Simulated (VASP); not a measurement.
A convergence study with VASP on Dy (hcp): a few settings are varied, all else stays as given below, so the limit is that of these other settings. The cell's lengths are 1 % over those of the tabulated start and one atom is moved, so it is off equilibrium.

```xyz
2
Lattice="1.8130 -3.1401 0.0000 1.8130 3.1401 0.0000 0.0000 0.0000 5.7065" Properties=species:S:1:pos:R:3 pbc="T T T"
Dy     1.8130     1.0467     1.4266
Dy     1.8735    -1.0467     4.2799
```

Calculation: PBE GGA, VASP's PBE PAW potentials (set 64) (plane waves; VASP 6.6.1). The last row used: LREAL = Auto, 600 eV cut-off, 10×10×5 Γ-centred mesh, first-order Methfessel-Paxton smearing of 0.10 eV, potentials Dy_3.

The 4f electrons are frozen in the core of the lanthanide potential, so the 4f levels and their magnetism are missing from this metal.

```json
[
 {"setting": "ENCUT = 300, LREAL = .FALSE., PREC = Normal", "E (eV/atom)": "-4.5278", "pressure (GPa)": "-0.90", "plane waves": "778"},
 {"setting": "ENCUT = 400, LREAL = .FALSE., PREC = Normal", "E (eV/atom)": "-4.5287", "pressure (GPa)": "-0.88", "plane waves": "1196"},
 {"setting": "ENCUT = 500, LREAL = .FALSE., PREC = Normal", "E (eV/atom)": "-4.5289", "pressure (GPa)": "-0.88", "plane waves": "1683"},
 {"setting": "ENCUT = 600, LREAL = .FALSE., PREC = Normal", "E (eV/atom)": "-4.5290", "pressure (GPa)": "-0.86", "plane waves": "2201"},
 {"setting": "ENCUT = 500, LREAL = .FALSE., PREC = Accurate", "E (eV/atom)": "-4.5289", "pressure (GPa)": "-0.88", "plane waves": "1683"},
 {"setting": "ENCUT = 600, LREAL = .FALSE., PREC = Accurate", "E (eV/atom)": "-4.5290", "pressure (GPa)": "-0.86", "plane waves": "2201"},
 {"setting": "ENCUT = 300, LREAL = Auto, PREC = Normal", "E (eV/atom)": "-4.5281", "pressure (GPa)": "-0.90", "plane waves": "778"},
 {"setting": "ENCUT = 400, LREAL = Auto, PREC = Normal", "E (eV/atom)": "-4.5288", "pressure (GPa)": "-0.88", "plane waves": "1196"},
 {"setting": "ENCUT = 500, LREAL = Auto, PREC = Normal", "E (eV/atom)": "-4.5291", "pressure (GPa)": "-0.87", "plane waves": "1683"},
 {"setting": "ENCUT = 600, LREAL = Auto, PREC = Normal", "E (eV/atom)": "-4.5293", "pressure (GPa)": "-0.88", "plane waves": "2201"},
 {"setting": "ENCUT = 300, LREAL = Auto, PREC = Accurate", "E (eV/atom)": "-4.5281", "pressure (GPa)": "-0.91", "plane waves": "778"},
 {"setting": "ENCUT = 400, LREAL = Auto, PREC = Accurate", "E (eV/atom)": "-4.5288", "pressure (GPa)": "-0.88", "plane waves": "1196"},
 {"setting": "ENCUT = 500, LREAL = Auto, PREC = Accurate", "E (eV/atom)": "-4.5291", "pressure (GPa)": "-0.88", "plane waves": "1683"},
 {"setting": "ENCUT = 600, LREAL = Auto, PREC = Accurate", "E (eV/atom)": "[?]", "pressure (GPa)": "-0.87", "plane waves": "2201"}
]
```

Task: Fill in the missing entries.

Result: 
- ENCUT = 600, LREAL = Auto, PREC = Accurate, E (eV/atom): -4.5292

Left out are rungs that failed or repeat a setting and relaxations that didn't move; long series are thinned to 24 rows.

The compound is Dy in the hcp structure. The cell was not relaxed at this level, it is distorted from the ideal structure.
